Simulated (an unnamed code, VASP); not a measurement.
# Cross-check of Si5Ir3O16 (random rutile alloy of IrO2 and SiO2) between VASP and the unnamed code, part 2 of 2

Wanted: the spread between two codes on one cell, functional and k mesh. Of the first pair: The structure shown is the start of the unnamed-code relaxation below; VASP solves that cell, so the two are compared at the walk's first step.

VASP 6.6.1 and the unnamed code.

So far. Step 4 (Comparison): The forces differ by 188 meV/Å r.m.s., which is 4.9 % of the r.m.s. force of 3.821 eV/Å (both taken over all components). VASP's last cycles still show a density residual of 2e-03, so its state may not be settled. Step 5 (unnamed code: relaxation, revPBE): This is the run of step 2 again, met here at its other cell.

## (6) VASP: single point, revPBE, relaxed cell, pair 2

Level of this step: revPBE, no spin polarisation; plane waves and PAW (Si, O, Ir) (VASP).

The same cell, functional, mesh and smearing now go to VASP, with its own data sets.

INCAR reads:

```
SYSTEM = Si5Ir3O16
PREC = Accurate
ENCUT = 600
EDIFF = 1E-06
NELM = 120
ISMEAR = -1
SIGMA = 0.05
LREAL = Auto
ALGO = Normal
GGA = RE
NBANDS = 360
LASPH = .TRUE.
LORBIT = 11
LWAVE = .FALSE.
LCHARG = .FALSE.
ISIF = 2
GGA_COMPAT = .FALSE.
KPAR = 4
```

POSCAR reads:

```
Si5Ir3O16
1.0
    8.7680630000      0.0168440000     -0.0003620000
    0.0168440000      8.8009780000      0.0057840000
   -0.0004790000      0.0076660000     11.5623970000
Si O Ir
20 64 12
Direct
    0.0013200000      0.9910600000      0.9931200000
    0.2486300000      0.2454500000      0.1138200000
    0.9974700000      0.9958400000      0.7629900000
    0.2479600000      0.2459400000      0.8807900000
    0.0048000000      0.5025700000      0.0030800000
    0.2510000000      0.7498300000      0.1208900000
    0.0006900000      0.5058400000      0.2452700000
    0.2458800000      0.7439700000      0.3685400000
    0.9959300000      0.5129800000      0.4937300000
    0.2570600000      0.7525300000      0.8815700000
    0.4988000000      0.9955900000      0.9982000000
    0.5012700000      0.9912500000      0.2403700000
    0.5028100000      0.9922700000      0.7621100000
    0.7455400000      0.2453900000      0.8768700000
    0.7539600000      0.7516600000      0.1222000000
    0.7466200000      0.7463500000      0.3739300000
    0.4996700000      0.5060800000      0.5052700000
    0.7466100000      0.7458600000      0.6287600000
    0.5049200000      0.5020700000      0.7499200000
    0.7546700000      0.7521300000      0.8773200000
    0.1548400000      0.1500400000      0.9994600000
    0.3421700000      0.3336500000      0.9984500000
    0.0945500000      0.4078300000      0.1219500000
    0.4070500000      0.0885100000      0.1193700000
    0.1562600000      0.1553400000      0.2295700000
    0.3426700000      0.3439700000      0.2315200000
    0.0892100000      0.4182100000      0.3694100000
    0.4085700000      0.0871000000      0.3574500000
    0.1590300000      0.1499000000      0.5016300000
    0.3595600000      0.3503300000      0.4998900000
[... 60 atom lines left out ...]
    0.7509400000      0.2490500000      0.1174900000
    0.7547800000      0.2504900000      0.3761000000
    0.5028500000      0.9915500000      0.4996200000
    0.7508500000      0.2493200000      0.6342400000
    0.5014700000      0.5016800000      0.9931700000
    0.4981400000      0.5034700000      0.2522500000
```

KPOINTS reads:

```
Automatic mesh
0
Gamma
2 2 1
0 0 0
```

The projector-augmented-wave data sets are Si, O and Ir (PBE family, release 64).

Command:

```sh
$ mpirun -np 8 vasp_std
```

The log of the run:

```text
[banner, memory and clock lines left out]
running    8 mpi-ranks, on    1 nodes
[...]
[... a notice as in an earlier step ...]

 [... a notice as in an earlier step ...]

 LDA part: xc-table for (Slater+PW92), standard interpolation
 POSCAR, INCAR and KPOINTS ok, starting setup
[...]
entering main loop
       N       E                     dE             d eps       ncg     rms          rms(c)
DAV:   1     0.544974582640E+04    0.54497E+04   -0.32166E+05  2880   0.176E+03
DAV:   2    -0.427353127389E+02   -0.54925E+04   -0.51331E+04  2888   0.411E+02
DAV:   3    -0.735601214167E+03   -0.69287E+03   -0.66291E+03  3408   0.164E+02
DAV:   4    -0.771567279656E+03   -0.35966E+02   -0.35326E+02  3616   0.388E+01
[...]
DAV:  32    -0.671370922887E+03    0.31884E-05   -0.20302E-05  2680   0.133E-02    0.210E-02
DAV:  33    -0.671370920747E+03    0.21397E-05   -0.48436E-06  2232   0.747E-03    0.685E-03
DAV:  34    -0.671370920569E+03    0.17826E-06   -0.16173E-06  1712   0.288E-03
   1 F= -.67137092E+03 E0= -.67126028E+03  d E =-.221279E+00
```

Hardware: 8 MPI ranks of AMD EPYC 7R43 (Zen 3), shared host.

From OUTCAR (step 6):

```text
  Total        2.2088153      2.3589666      5.8539494      0.0020446     -0.0096309      0.0015384
  in kB        3.9663341      4.2359583     10.5118428      0.0036714     -0.0172941      0.0027625
  external PRESSURE =       6.2380451 kB  Pullay stress =       0.0000000 kB

  FREE ENERGIE OF THE ION-ELECTRON SYSTEM (eV)
  ---------------------------------------------------
  free  energy   TOTEN  =      -671.3709205689 eV

  energy  without entropy=     -671.1496414258  energy(sigma->0) =     -671.26028100

[... 1 part as in an earlier step ...]

[... 1 further part left out ...]
[key lines of the parts left out:]
E-fermi :   7.2133
```

The run ends at a pressure of 0.62 GPa, with forces up to 0.21 eV/Å.

## (7) Differences

What differs besides the data sets and the points named for the pairs above, as far as they apply: the data sets hold 668 valence electrons in the unnamed code (on its default PAW (the set named soft_2) files) and 572 in VASP; the cutoff is 420 eV in the unnamed code and 600 eV in VASP (PREC = Accurate, projectors in real space). Total energies have different zeros and are not compared.

The two programs side by side:

```csv
quantity,unnamed code,VASP,difference
pressure (GPa),0.02,0.62,-0.60
```

Forces on 7 of the 96 atoms, those with the largest forces and the largest differences (eV/Å; atoms numbered as in POSCAR):

```csv
atom,"unnamed code x, y, z","VASP x, y, z"
O26,"-0.001, 0.000, 0.000","-0.015, -0.017, -0.186"
O40,"-0.001, 0.000, -0.001","-0.152, 0.151, -0.016"
O43,"0.001, -0.001, 0.001","0.124, -0.125, 0.016"
O47,"0.000, 0.002, 0.000","-0.052, 0.054, 0.162"
O49,"-0.001, -0.002, 0.002","0.044, 0.044, 0.172"
O54,"0.003, 0.001, -0.001","0.083, 0.083, -0.132"
O66,"-0.002, -0.002, 0.005","-0.014, -0.021, 0.194"
```

The forces differ by 59 meV/Å r.m.s., where the r.m.s. force is 0.001 eV/Å in the unnamed code and 0.060 eV/Å in VASP: the atoms lie near their places of rest in the unnamed code, so a percentage would say little (all taken over all components).

## (8) Results

| Item | Value |
| --- | --- |
| r.m.s. force difference (single point, revPBE, start cell, pair 1) | 4.9 % of the r.m.s. force |
| r.m.s. force difference (single point, revPBE, relaxed cell, pair 2) | 59 meV/Å |
| difference in pressure (single point, revPBE, relaxed cell, pair 2) | -0.60 GPa |

In words: The r.m.s. force difference is 59 meV/Å (single point, revPBE, relaxed cell, pair 2), beyond the 12 meV/Å picked in this series as the mark of a large difference. The data sets hold unlike numbers of valence electrons (668 in the unnamed code and 572 in VASP), so part of the differences may come from the potentials. What causes the difference of the single point, revPBE, start cell, pair 1 pair stays open here. What causes the difference of the single point, revPBE, relaxed cell, pair 2 pair stays open here. How closely two codes agree says nothing of how well the functional describes the real material.

[Lines on the potential files, build, host, timing and source positions are cut from VASP's logs without a mark.]

[Logs are printed without paths, hosts, clocks, repeated set-up lines and the standing remarks that a program may print on its own settings, such as how far it seeks lower states.]

[Hosts, paths, dates, database ids (printed as entryN), source tags and the programs' standing remarks are cut or masked in the printed files.]

[VASP runs that did not converge can be left out without a line of their own.]
